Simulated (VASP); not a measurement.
Calculation: r2SCAN+rVV10, VASP's PBE PAW potentials (set 64) (plane waves; VASP).

The input files of a VASP run:

**INCAR**
```
ALGO = Normal
BPARAM = 11.95
CPARAM = 0.0093
EDIFF = 1E-7
ENCUT = 520
ISIF = 2
ISMEAR = -5
LASPH = .True.
LCHARG = .False.
LMAXMIX = 6
LMIXTAU = .True.
LORBIT = 11
LREAL = .False.
LUSE_VDW = .True.
LWAVE = .False.
METAGGA = R2SCAN
NEDOS = 601
NELM = 100
PREC = Accurate
SYSTEM = EuO
```

POSCAR:
```
EuO
1
    0.0000000000     2.4589793466     2.4589793466
    2.4589793466     0.0000000000     2.4589793466
    2.4589793466     2.4589793466     0.0000000000
Eu O
1 1
Direct
  0.0000000000   0.0000000000   0.0000000000
  0.5000000000   0.5000000000   0.5000000000
```

**KPOINTS**
```
Automatic mesh
0
G
10 10 10
```

### KPOINTS_OPT
```
k-points along high-symmetry lines
10
Line-mode
Reciprocal
  0.000000   0.000000   0.000000 ! GAMMA
  0.500000   0.000000   0.500000 ! X

  0.500000   0.000000   0.500000 ! X
  0.625000   0.250000   0.625000 ! U

  0.375000   0.375000   0.750000 ! K
  0.000000   0.000000   0.000000 ! GAMMA

  0.000000   0.000000   0.000000 ! GAMMA
  0.500000   0.500000   0.500000 ! L

  0.500000   0.500000   0.500000 ! L
  0.500000   0.250000   0.750000 ! W

  0.500000   0.250000   0.750000 ! W
  0.500000   0.000000   0.500000 ! X
```

POTCAR, in this order: Eu_2 O (PBE.64 set). Program: vasp_std.

Output of the run:

OSZICAR:
```
       N       E                     dE             d eps       ncg     rms          rms(c)
DAV:   1     0.738099767875E+02    0.73810E+02   -0.64450E+03  1058   0.127E+03
DAV:   2    -0.354257533887E+02   -0.10924E+03   -0.10461E+03  1538   0.341E+02
DAV:   3    -0.441943022418E+02   -0.87685E+01   -0.86227E+01  1642   0.103E+02
DAV:   4    -0.443192250483E+02   -0.12492E+00   -0.12466E+00  1635   0.111E+01
DAV:   5    -0.443202172300E+02   -0.99218E-03   -0.99131E-03  1571   0.740E-01    0.192E+01
DAV:   6    -0.397196991170E+02    0.46005E+01   -0.78327E+00  1599   0.288E+01    0.161E+01
DAV:   7    -0.396636388607E+02    0.56060E-01   -0.40149E-01  1368   0.767E+00    0.973E+00
DAV:   8    -0.406050777040E+02   -0.94144E+00   -0.59149E-01  1426   0.103E+01    0.119E+00
DAV:   9    -0.398091992636E+02    0.79588E+00   -0.27547E-01  1471   0.771E+00    0.496E-01
DAV:  10    -0.399048983712E+02   -0.95699E-01   -0.10047E-01  1576   0.359E+00    0.757E-01
DAV:  11    -0.398521768765E+02    0.52721E-01   -0.54444E-02  1521   0.270E+00    0.379E-01
DAV:  12    -0.398494852671E+02    0.26916E-02   -0.61783E-03  1141   0.103E+00    0.774E-02
DAV:  13    -0.398500971848E+02   -0.61192E-03   -0.22752E-03  1511   0.483E-01    0.110E-01
DAV:  14    -0.398504948239E+02   -0.39764E-03   -0.10699E-04  1458   0.121E-01    0.815E-02
DAV:  15    -0.398506576869E+02   -0.16286E-03   -0.17099E-04  1543   0.119E-01    0.216E-02
DAV:  16    -0.398507530081E+02   -0.95321E-04   -0.71611E-05  1515   0.105E-01    0.446E-03
DAV:  17    -0.398507516532E+02    0.13549E-05   -0.74945E-07  1225   0.114E-02    0.438E-03
DAV:  18    -0.398507544197E+02   -0.27665E-05   -0.28641E-07  1199   0.536E-03    0.498E-03
DAV:  19    -0.398507542432E+02    0.17644E-06   -0.11326E-06  1252   0.103E-02    0.147E-03
DAV:  20    -0.398507543368E+02   -0.93565E-07   -0.93454E-08   673   0.408E-03
   1 F= -.39850754E+02 E0= -.39850754E+02  d E =0.000000E+00
       N       E                     dE             ncg
       N       E                     dE             ncg
```

OUTCAR:
```
------------------------ aborting loop because EDIFF is reached ----------------------------------------
  FORCE on cell =-STRESS in cart. coord.  units (eV):
  Direction    XX          YY          ZZ          XY          YZ          ZX
  --------------------------------------------------------------------------------------
  Total       -0.0048563     -0.0048563     -0.0048563      0.0000000      0.0000000      0.0000000
  in kB       -0.2616509     -0.2616509     -0.2616509      0.0000000      0.0000000      0.0000000
  external PRESSURE =      -0.2616509 kB  Pullay stress =       0.0000000 kB
  volume of cell :       29.74
      direct lattice vectors                 reciprocal lattice vectors
     0.000000000  2.458979347  2.458979347    -0.203336397  0.203336397  0.203336397
     2.458979347  0.000000000  2.458979347     0.203336397 -0.203336397  0.203336397
     2.458979347  2.458979347  0.000000000     0.203336397  0.203336397 -0.203336397
 POSITION                                       TOTAL-FORCE (eV/Angst)
 -----------------------------------------------------------------------------------
      0.00000      0.00000      0.00000        -0.000000     -0.000000      0.000000
      2.45898      2.45898      2.45898         0.000000      0.000000     -0.000000
 -----------------------------------------------------------------------------------
    total drift:                                0.000000      0.000000      0.000000
  FREE ENERGIE OF THE ION-ELECTRON SYSTEM (eV)
  ---------------------------------------------------
  free  energy   TOTEN  =       -39.8507543368 eV

  energy  without entropy=      -39.8507543368  energy(sigma->0) =      -39.85075434

 total charge

# of ion       s       p       d       tot
------------------------------------------
    1        0.356   6.963   1.009   8.328
    2        1.562   3.482   0.000   5.044
--------------------------------------------------
tot          1.918  10.445   1.009  13.372
```
(Selected blocks of OUTCAR.)

The 4f electrons are frozen in the core of the lanthanide potential, so 4f levels, which can set the real gap, and their magnetism are missing.

The compound is EuO in the rock salt structure. It was relaxed first, which changed the volume by -12 %.
